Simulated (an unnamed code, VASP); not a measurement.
# Cross-check of PtC between VASP and the unnamed code

Aim: how closely do two programs agree when they are given the same cell, functional and k mesh? The cell is generated by rule, not measured, and may not be a known phase. The cell is taken from a series of runs on this material, whose earlier steps may have relaxed, scaled, displaced or heated it; both programs get it as it stands.

Method: plane waves, with VASP 6.6.1 beside it; PBE, in the unnamed code.

The structure was built from a prototype and need not be the compound's stable phase.

### Step 1. Set-up

It takes space group F-43m (No. 216, cubic). Conventional cell: a = 4.718 Å, b = 4.718 Å, c = 4.718 Å, α = 90.00°, β = 90.00°, γ = 90.00°. Nearest to Pt lie 4 C at 2.04 Å. Nearest to C lie 4 Pt at 2.04 Å. Farther neighbours are not listed.

As a file:

```cif
data_structure
_symmetry_space_group_name_H-M 'F-43m'
_symmetry_Int_Tables_number 216
_cell_length_a 4.7176
_cell_length_b 4.7176
_cell_length_c 4.7176
_cell_angle_alpha 90.000
_cell_angle_beta 90.000
_cell_angle_gamma 90.000
_cell_volume 104.99
loop_
_atom_site_label
_atom_site_type_symbol
_atom_site_symmetry_multiplicity
_atom_site_Wyckoff_symbol
_atom_site_fract_x
_atom_site_fract_y
_atom_site_fract_z
_atom_site_occupancy
Pt1 Pt 4 a 0.00000 0.00000 0.00000 1
C1 C 4 d 0.25000 0.25000 0.75000 1
```

### Step 2. The unnamed code: zone-centre phonons, PBE

The unnamed code runs on its default PAW (the set named soft_2) files.

Second derivatives magnify differences that forces hide, and they need a tight electronic threshold.

File input.yaml:

```yaml
crystal:
  lattice:
    - [0.0, 2.3587990055, 2.3587990055]
    - [2.3587990055, 0.0, 2.3587990055]
    - [2.3587990055, 2.3587990055, 0.0]
  atoms:
    - { symbol: Pt, position: [0.0, 0.0, 0.0] }
    - { symbol: C, position: [0.25, 0.25, 0.25] }
kpoints:
  mp_grid: { grid: [16, 16, 16] }
hamiltonian:
  xc: pbe
scf:
  occupations: { method: methfessel_paxton, width: 0.15 }
output:
  eigenvalues: true
phonons:
  method: dfpt
  qmesh: [4, 4, 4]
  temperatures: { t_max: 1000, t_step: 50 }
  qpath:
    path:
      - [[0.0, 0.0, 0.0], [-0.5, -0.5, 0.0], [-0.375, -0.375, 0.25]]
      - [[-0.375, 0.0, 0.375], [0.0, 0.0, 0.0], [0.0, 0.0, 0.5], [-0.5, -0.25, 0.25], [-0.5, -0.5, 0.0]]
    npoints: 10
```

Command:

```bash
dft run input.yaml --threads 4 --pin off --max-ram 7168MiB --backend cpu --events-out ev --progress --plain --runs-dir out
```

Numbers of over 12 decimals in the logs are rounded to 6 here.

Log:

```text
Warning: phonons: the dynamical matrix that this run interpolates holds no multipole term above the dipole-dipole one, and a site of this crystal is no centre of inversion, so its interpolated transverse optical and acoustic branches and sound speeds can stay off near Gamma, and the density of states and the thermodynamics with them. What a run solves at a wave vector of phonons.qpoints, Gamma apart, where the deck admits one, is free of this, and under fd what a larger phonons.supercell samples
Engine: dft, aarch64-unknown-linux-gnu
Pseudopotentials: kind: paw
Pseudopotential: Pt, paw, valence charge 18, recommended cutoff 420 eV (normal), Pt.paw
Pseudopotential: C, paw, valence charge 4, recommended cutoff 420 eV (normal), C.paw
Functional definition: PBE
  parameter kappa = 0.804
  parameter beta = 0.066725
  exchange = pbe_x(kappa = kappa, mu = beta*pi^2/3)
  correlation = pbe_c(beta = beta)
Crystal: 2 atoms, lattice volume = 26.248 Å³
Basis set: ecut = 420 eV, 531 PW (Γ), exchange–correlation on 48×48×48 points (8 copies of the dense FFT grid, shifted against one another)
Bands: 15, of which v1, the nominal top of the filled ones, is band 11 counted from 1 (10 counted from 0)
Symmetry: 24 space group operations
k-points: 145 of 4096 (time reversal used)
Non-local potential: Pt, projectors of the file, l = 0: 3, l = 1: 2, l = 2: 2, l = 3: 1
Non-local potential: C, projectors of the file, l = 0: 2, l = 1: 2, l = 2: 1
PAW form: soft (Blöchl's): semilocal exchange-correlation on the pseudo side does not see the compensation charge
PAW one-centre angular grid: Pt, 590 points (default); XC on 64 Gauss nodes
PAW one-centre angular grid: C, 110 points (default); XC on 64 Gauss nodes
Initial density: superposition of atomic densities (neutral atoms: chi_scale 0, normalization atom), corrected by the library's trained network
Initial wavefunctions: pseudopotential atomic-orbital guess
Functional: x = pbe(κ = 0.804, μ = 0.219515), c = pbe(β = 0.066725)
SCF iter   1: F=—  HF=-12772.189886 eV  |F-HF|=—  |Δ(HF+E_count)|=         —  Δρ=7.64e-3  dr2=1.71e-2  ethr=1.77e-3  ⟨swp⟩=4.8  Hψ=9970  notcnv=0
preconditioner: auto → none  [metal: Δε(μ)=0.026 eV  Ē_g=11.027 eV  σ=0.150 eV  W_gap=0.15  n_scr=8 (ndim 8)  ℏωp=27.1 eV  f_vac=0.006  D(μ)=0.81/eV (n_scr^D=8)  sad-step TF]
SCF iter   2: F=—  HF=-12772.188324 eV  |F-HF|=—  |Δ(HF+E_count)|=   1.56e-3  S|Δr|=    0.00e0  Δρ=4.50e-3  dr2=6.32e-3  ethr=7.78e-5  ⟨swp⟩=1.1  Hψ=3444  notcnv=0
SCF iter   3: F=—  HF=-12772.187255 eV  |F-HF|=—  |Δ(HF+E_count)|=   1.07e-3  S|Δr|=    0.00e0  Δρ=4.61e-4  dr2=6.95e-5  ethr=2.87e-5  ⟨swp⟩=2.6  Hψ=3084  notcnv=0
SCF iter   4: F=—  HF=-12772.187251 eV  |F-HF|=—  |Δ(HF+E_count)|=   4.07e-6  S|Δr|=    0.00e0  Δρ=6.94e-5  dr2=5.74e-7  ethr=3.16e-7  ⟨swp⟩=2.0  Hψ=3011  notcnv=0
SCF iter   5: F=—  HF=-12772.187252 eV  |F-HF|=—  |Δ(HF+E_count)|=   4.49e-7  S|Δr|=    0.00e0  Δρ=8.82e-6  dr2=7.44e-9  ethr=2.61e-9  ⟨swp⟩=2.1  Hψ=3242  notcnv=0
SCF iter   6: F=—  HF=-12772.187252 eV  |F-HF|=—  |Δ(HF+E_count)|=   9.14e-9  S|Δr|=    0.00e0  Δρ=1.05e-6  dr2=1.28e-10  ethr=3.38e-11  ⟨swp⟩=2.2  Hψ=3303  notcnv=0
SCF iter   7: F=-12772.187252 eV  HF=-12772.187252 eV  |F-HF|=1.09e-11  |Δ(HF+E_count)|=  2.33e-10  S|Δr|=    0.00e0  Δρ=1.26e-7  dr2=2.41e-12  ethr=1.00e-12  ⟨swp⟩=6.6  Hψ=9848  notcnv=0
SCF 1 converged in 7 iterations: F = -12772.187252 eV  dr2 = 2.41e-12
  greatest PAW one-centre occupation: 1.000 electrons in one spin orbital (limit 2), on the Pt atom at site 0 (counted from 0), in its partial waves of l = 0
Initial density: read from a saved state, or passed on in memory by an earlier SCF of this step, an earlier step, the calling program or the single point that the run made first
iter 1 solved again at ethr=3.39e-8 eV; its pass at ethr=3.10e-3 eV (dr2=7.46e-6 eV) is discarded
SCF iter   1: F=—  HF=-12772.187253 eV  |F-HF|=—  |Δ(HF+E_count)|=         —  Δρ=5.62e-7  dr2=8.69e-11  ethr=3.39e-8  ⟨swp⟩=3.0  Hψ=16186  notcnv=0
eigensolver tolerance schedule: the retry pair's looser diagonalisation over-reported the residual by 85912.95 of it (diagonalisation noise at 15.74 of the residual, at the tolerance the schedule requests for it); recorded, not acted on — ethr = c·dr2/N_el stays at c = 1.0e-1
preconditioner: auto → none  [metal: Δε(μ)=0.037 eV  Ē_g=11.048 eV  σ=0.150 eV  W_gap=0.20  n_scr=8 (ndim 8)  ℏωp=27.1 eV  f_vac=0.003  D(μ)=0.82/eV (n_scr^D=8)]
SCF iter   2: F=—  HF=-12772.187252 eV  |F-HF|=—  |Δ(HF+E_count)|=   1.50e-6  S|Δr|=    0.00e0  Δρ=3.40e-7  dr2=3.20e-11  ethr=1.00e-12  ⟨swp⟩=3.1  Hψ=4881  notcnv=0
SCF iter   3: F=—  HF=-12772.187252 eV  |F-HF|=—  |Δ(HF+E_count)|=  1.09e-11  S|Δr|=    0.00e0  Δρ=2.15e-7  dr2=1.23e-11  ethr=1.00e-12  ⟨swp⟩=1.0  Hψ=2175  notcnv=0
SCF iter   4: F=-12772.187252 eV  HF=-12772.187252 eV  |F-HF|=1.82e-12  |Δ(HF+E_count)|=  1.27e-11  S|Δr|=    0.00e0  Δρ=9.23e-9  dr2=1.02e-14  ethr=1.00e-12  ⟨swp⟩=2.8  Hψ=4987  notcnv=0
SCF 2 converged in 4 iterations: F = -12772.187252 eV  dr2 = 1.02e-14
phonons: the bands overlap, so this run is a metal and interpolates without the dipole-dipole term. If the crystal is really an insulator or semiconductor, its LO-TO splitting is missing
NSCF: frozen V_eff on 145 k-points
NSCF: frozen V_eff on 349 k-points
DFPT response loops at q = (0, 0, 0) (fractional): preconditioner auto → Kerker (q_TF=auto, 2.649 Å⁻¹) (partly filled bands, converged f_vac=0.003); β = 1.00, the filter's whole step (`scf.mixing.beta` (0.50) is not read by the response loops under this deck's `scf.mixing.preconditioner`; to damp them name `kerker` or `kerker_dos`, under which they read `scf.mixing.beta`, and type it under 1.00, their step now; both keys bind the ground state too); Broyden in place of MSR1
NSCF: frozen V_eff on 4352 k-points
DFPT response loops at q = (0, 0, 0.25) (fractional): mixed as the last ones told, above
NSCF: frozen V_eff on 2196 k-points
DFPT response loops at q = (0, 0, -0.5) (fractional): mixed as the last ones told, above
NSCF: frozen V_eff on 2320 k-points
DFPT response loops at q = (0, 0.25, 0.25) (fractional): mixed as the last ones told, above
NSCF: frozen V_eff on 8192 k-points
DFPT response loops at q = (0, 0.25, -0.5) (fractional): mixed as the last ones told, above
NSCF: frozen V_eff on 4352 k-points
DFPT response loops at q = (0, 0.25, -0.25) (fractional): mixed as the last ones told, above
NSCF: frozen V_eff on 1242 k-points
DFPT response loops at q = (0, -0.5, -0.5) (fractional): mixed as the last ones told, above
NSCF: frozen V_eff on 2320 k-points
DFPT response loops at q = (0.25, -0.5, -0.25) (fractional): mixed as the last ones told, above
SCF converged after 7 iterations
Stability not checked: this state was not tested for a lower state beside it, because cold or Methfessel-Paxton smearing, or corrected tetrahedra, fill the levels in a way that the test cannot read (fill_not_monotonic; see scf.lower_state_search)
Free energy (F): -12772.187252 eV
Harris-Foulkes:  -12772.187252 eV  (|F-HF|=1.09e-11)
Internal energy: -12772.187478 eV  (E = F + TS)
E sigma→0 (E₀):  -12772.187308 eV
Entropy (-TS):   0.000226 eV (0.113 meV/atom)
Fermi energy:    16.306223 eV
--- Per-component energies (eV) ---
  E_band       = -248.758409
  E_kinetic    = 721.137118
  E_local      = -2064.991827  (includes V_loc(G=0)·N_el)
  E_nonlocal   = 225.403343
  E_hartree    = 762.528388
  E_xc         = -308.690966
  E_vxc        = -360.855149  (∫ρ·V_xc dr)
  E_paw        = -9552.270643  (= ΣΔE_a)
  E_vpaw       = -294.508940  (= ΣTr[D̂ρ^β])
  E_aug_tail   = 0.000200  (compensation charges beyond the density's cutoff)
  E_ewald      = -2555.303091
  E_smearing   = 0.000226  (= −TS)
  E_closure    = 0.000000  (closes the sum)
  Σ components = -12772.187252   (vs F -12772.187252, Δ=0.00e0)
--- Band table (eV; the first three rows and the last of 145) ---
  k-point 0: bands = [... 7 lower, 9.0109, 12.3973, 12.3973, 19.0870, 20.9040, 20.9040, 20.9040, 28.6116]
  k-point 1: bands = [... 7 lower, 9.0427, 12.3828, 12.3828, 19.2039, 20.7377, 20.8566, 20.8566, 28.0876]
  k-point 2: bands = [... 7 lower, 9.1312, 12.3511, 12.3511, 19.3789, 20.3990, 20.7046, 20.7046, 27.0173]
  k-point 144: bands = [... 7 lower, 10.7817, 12.4651, 13.3792, 13.7303, 15.4283, 17.4276, 25.6699, 26.4187]
--- Phonons (Γ-DFPT): 2 representative perturbations + reference (Σ response iterations 7) ---
  ASR residual: 6.584e-5 → 0.000e0 eV/Å²; symmetrization residual: 9.233e-7 eV/Å²
  ASR residual per site (eV/Å²): 6.58e-5 2.99e-5
  Γ frequencies (cm⁻¹): 0.00 0.00 0.00 536.64 536.64 536.64
--- Phonons (arbitrary-q DFPT): 8 irreducible q on the 4×4×4 mesh ---
  q = [0.0000, 0.0000, 0.0000] (star 1, of the zone-centre solve; hermiticity 1.54e-7, symmetrization 2.44e-13): -0.00 0.00 0.00 536.64 536.64 536.64
  q = [0.0000, 0.0000, 0.2500] (star 8, 2 solved perturbations on 2176 of 4096 k-point pairs; hermiticity 9.93e-8, symmetrization 1.20e-13): 43.99 43.99 108.93 523.67 523.67 571.66
  q = [0.0000, 0.0000, -0.5000] (star 4, 2 solved perturbations on 1098 of 4096 k-point pairs; hermiticity 1.57e-5, symmetrization 7.85e-6): 71.32 71.32 124.55 506.82 506.82 546.77
  q = [0.0000, 0.2500, 0.2500] (star 6, 4 solved perturbations in 3616 linear systems a pass and spin channel, the states on 1160 of 4096 k-point pairs; hermiticity 3.74e-7, symmetrization 6.28e-14): 53.77 53.77 124.30 535.32 535.32 567.63
  q = [0.0000, 0.2500, -0.5000] (star 24, 4 solved perturbations in 12544 linear systems a pass and spin channel, the states on 4096 of 4096 k-point pairs; hermiticity 2.78e-7, symmetrization 5.27e-9): 54.85 70.95 131.19 475.99 500.05 578.89
  q = [0.0000, 0.2500, -0.2500] (star 12, 4 solved perturbations in 6672 linear systems a pass and spin channel, the states on 2176 of 4096 k-point pairs; hermiticity 4.18e-7, symmetrization 3.34e-14): 56.05 69.43 132.42 492.18 508.07 585.48
  q = [0.0000, -0.5000, -0.5000] (star 3, 4 solved perturbations in 1940 linear systems a pass and spin channel, the states on 621 of 4096 k-point pairs; hermiticity 1.13e-7, symmetrization 2.04e-9): 43.38 43.38 122.08 438.06 438.06 611.90
  q = [0.2500, -0.5000, -0.2500] (star 6, 4 solved perturbations in 3498 linear systems a pass and spin channel, the states on 1160 of 4096 k-point pairs; hermiticity 2.35e-5, symmetrization 1.18e-5): 50.60 92.54 140.04 478.88 506.29 582.94
  sum rule: each row above includes the acoustic sum rule's correction from the zone centre's row sums; it moved no ω² by more than (0.82 cm⁻¹)²
  mesh force constants: q→R imaginary residual 2.04e-18; ASR residual 6.584e-5 → 0.000e0 eV/Å²; symmetrization residual 5.329e-15 eV/Å²
  interpolated dispersion: 62 rows × 6 modes
  density of states and harmonic sums: on the 24×24×24 q-mesh, interpolated from the force constants of a 4×4×4 supercell (no non-analytic term)
  largest difference from the sums on the solved wave vectors: F 1.34e-2 eV, S 1.74e-5 and C_V 4.02e-6 eV/K
  zero-point energy: 0.112899 eV/cell   skipped modes (ω ≤ 0): 3   left out of the sums: 3.62e-5 of the cell's modes: C_V's classical limit lies that fraction below 3 k_B per atom; for a crystal, a wire or a layer, F and S can be off by more, and a phonons.interpolated_qmesh denser along its periods is the remedy for the sampling
```

Wall time 8 min (4 threads of Arm Neoverse V1, shared host).

(Part 1 of 2 ends here.)

[Lines on the potential files, build, host, timing and source positions are cut from VASP's logs without a mark.]

[Logs are printed without paths, hosts, clocks, repeated set-up lines and the standing remarks that a program may print on its own settings, such as how far it seeks lower states.]

[Hosts, paths, dates, database ids (printed as entryN), source tags and the programs' standing remarks are cut or masked in the printed files.]

[VASP runs that did not converge can be left out without a line of their own.]
